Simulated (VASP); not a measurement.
All values below come from revTPSS meta-GGA, VASP's PBE PAW potentials (set 64) (plane waves; VASP 6.6.1).

A VASP calculation is set up with these files.

**KPOINTS**
```
Automatic mesh
0
Gamma
4 4 4
0 0 0
```

INCAR:
```
SYSTEM = CsPbCl3
PREC = Accurate
ENCUT = 520
EDIFF = 1E-6
NELM = 100
ALGO = Normal
LREAL = .FALSE.
LASPH = .TRUE.
ISMEAR = 0
SIGMA = 0.05
METAGGA = RTPSS
LMIXTAU = .TRUE.
LMAXMIX = 4
LWAVE = .FALSE.
LCHARG = .FALSE.
IBRION = 2
ISIF = 3
NSW = 60
EDIFFG = -0.02
```

**POSCAR**
```
CsPbCl3
1
    5.6100000000     0.0000000000     0.0000000000
    0.0000000000     5.6100000000     0.0000000000
    0.0000000000     0.0000000000     5.6100000000
Cs Pb Cl
1 1 3
Direct
  0.0000000000   0.0000000000   0.0000000000
  0.5000000000   0.5000000000   0.5000000000
  0.5000000000   0.0000000000   0.5000000000
  0.0000000000   0.5000000000   0.5000000000
  0.5000000000   0.5000000000   0.0000000000
```

POTCAR, in this order: Cs_sv Pb_d Cl (PBE.64 set). Program: vasp_std.

### Question
What will the output report for the number of irreducible k-points (NKPTS), largest plane-wave count, number of space-group operations, FFT grid (NGX, NGY, NGZ)?

### Answer

| Property | Value |
|---|---|
| number of irreducible k-points (NKPTS) | 10 |
| largest plane-wave count | 4780 |
| number of space-group operations | 48 |
| FFT grid (NGX, NGY, NGZ) | 42 × 42 × 42 |

The compound is CsPbCl3 in the cubic perovskite structure, the ideal cubic form; the compound distorts at low or room temperature. This run relaxes it. Symmetry was kept, so distortions that lower it aren't found.
